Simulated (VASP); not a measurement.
Method: LDA (Ceperley-Alder, Perdew-Zunger), VASP's LDA PAW potentials (set 64) (plane waves; VASP 6.6.1).

A VASP calculation is set up with these files.

### KPOINTS
```
Regular mesh
0
gamma
11 11 9
0 0 0
```

INCAR:
```
LMAXMIX = 4   ! l cut-off of mixed one-centre charges
LASPH = .TRUE.   ! aspherical one-centre terms
NSW = 60   ! most ionic steps
ALGO = Normal   ! blocked Davidson
EDIFF = 1E-6
ISIF = 3   ! ions, shape and volume
EDIFFG = -0.02   ! ionic stop
LREAL = .FALSE.   ! projection in real space or not
IBRION = 2   ! conjugate gradients
SIGMA = 0.1   ! width (eV)
LWAVE = .FALSE.
ISMEAR = 1
PREC = Accurate
ENCUT = 520
LCHARG = .FALSE.
NELM = 100   ! most electronic steps
SYSTEM = FeB
```

**POSCAR**
```
FeB
1.0
  1.3060162018  -3.6289677338   0.0000000000
  1.3060162018   3.6289677338   0.0000000000
  0.0000000000   0.0000000000   3.1268133575
Fe B
2 2
direct
  0.8601657270   0.1398342730   0.7500000000
  0.1398342730   0.8601657270   0.2500000000
  0.5757269691   0.4242730309   0.7500000000
  0.4242730309   0.5757269691   0.2500000000
```

POTCAR, in this order: Fe B (LDA.64 set). Program: vasp_std.

What VASP printed:

### OSZICAR
```
       N       E                     dE             d eps       ncg     rms          rms(c)
DAV:   1     0.126120884902E+03    0.12612E+03   -0.10197E+04  5416   0.185E+03
DAV:   2    -0.318483057317E+02   -0.15797E+03   -0.15383E+03  5400   0.353E+02
DAV:   3    -0.421908999738E+02   -0.10343E+02   -0.10138E+02  7562   0.105E+02
DAV:   4    -0.425891226068E+02   -0.39822E+00   -0.39506E+00  7122   0.180E+01
DAV:   5    -0.425966310818E+02   -0.75085E-02   -0.75070E-02  7617   0.206E+00    0.319E+01
DAV:   6    -0.414634055135E+02    0.11332E+01   -0.12350E+02  8057   0.194E+02    0.197E+01
DAV:   7    -0.355891903664E+02    0.58742E+01   -0.43160E+01  7435   0.121E+02    0.527E+00
DAV:   8    -0.354739703671E+02    0.11522E+00   -0.13601E+00  7516   0.144E+01    0.190E+00
DAV:   9    -0.354370178540E+02    0.36953E-01   -0.10181E-01  8562   0.476E+00    0.569E-01
DAV:  10    -0.354330551487E+02    0.39627E-02   -0.38783E-03  5896   0.794E-01    0.133E-01
DAV:  11    -0.354329898697E+02    0.65279E-04   -0.18068E-04  6909   0.184E-01    0.435E-02
DAV:  12    -0.354329736475E+02    0.16222E-04   -0.56658E-05  6632   0.580E-02    0.837E-03
DAV:  13    -0.354329730934E+02    0.55407E-06   -0.79792E-06  7977   0.396E-02
   1 F= -.35432973E+02 E0= -.35432335E+02  d E =-.354330E+02
       N       E                     dE             d eps       ncg     rms          rms(c)
DAV:   1    -0.354332165335E+02   -0.24289E-03   -0.92335E-03  6602   0.125E+00    0.123E-01
DAV:   2    -0.354331260584E+02    0.90475E-04   -0.17360E-03  7082   0.838E-01    0.687E-02
DAV:   3    -0.354330411378E+02    0.84921E-04   -0.48758E-04  7599   0.435E-01    0.281E-02
DAV:   4    -0.354330296881E+02    0.11450E-04   -0.33032E-05  8232   0.756E-02    0.535E-03
DAV:   5    -0.354330289472E+02    0.74085E-06   -0.14867E-06  3371   0.193E-02
   2 F= -.35433029E+02 E0= -.35432396E+02  d E =-.558538E-04
```

File OUTCAR:
```
------------------------ aborting loop because EDIFF is reached ----------------------------------------
  FORCE on cell =-STRESS in cart. coord.  units (eV):
  Direction    XX          YY          ZZ          XY          YZ          ZX
  --------------------------------------------------------------------------------------
  Total        0.0538412      0.0519496      0.0764692      0.0000000      0.0000000      0.0000000
  in kB        2.9129692      2.8106306      4.1372098      0.0000000      0.0000000      0.0000000
  external PRESSURE =       3.2869365 kB  Pullay stress =       0.0000000 kB
  volume of cell :       29.61
      direct lattice vectors                 reciprocal lattice vectors
     1.306037036 -3.625657323  0.000000000     0.382837535 -0.137906028 -0.000000000
     1.306037036  3.625657323 -0.000000000     0.382837535  0.137906028  0.000000000
     0.000000000 -0.000000000  3.126922519     0.000000000  0.000000000  0.319803255
  FREE ENERGIE OF THE ION-ELECTRON SYSTEM (eV)
  ---------------------------------------------------
  free  energy   TOTEN  =       -35.4330289472 eV

  energy  without entropy=      -35.4311300595  energy(sigma->0) =      -35.43239598

 reached required accuracy - stopping structural energy minimisation
```
(Selected blocks of OUTCAR.)

File CONTCAR:
```
FeB
   1.00000000000000
     1.3060370362695122   -3.6256573226263624    0.0000000000000000
     1.3060370362695122    3.6256573226263624   -0.0000000000000000
     0.0000000000000000   -0.0000000000000000    3.1269225190998249
  Fe              B
     2     2
Direct
     0.8601973528034650    0.1398026471965350    0.7500000000000000
     0.1398026471965350    0.8601973528034650    0.2500000000000000
     0.5759063039081554    0.4240936960918446    0.7500000000000000
     0.4240936960918446    0.5759063039081554    0.2500000000000000
```

The structure comes from a computed database's FeB entry (Cmcm); how it stands against other phases isn't given here. This run relaxes it. Symmetry was kept, so distortions that lower it aren't found. The start is the result of an earlier pass. The run is not spin-polarised, so no magnetic state was tried.
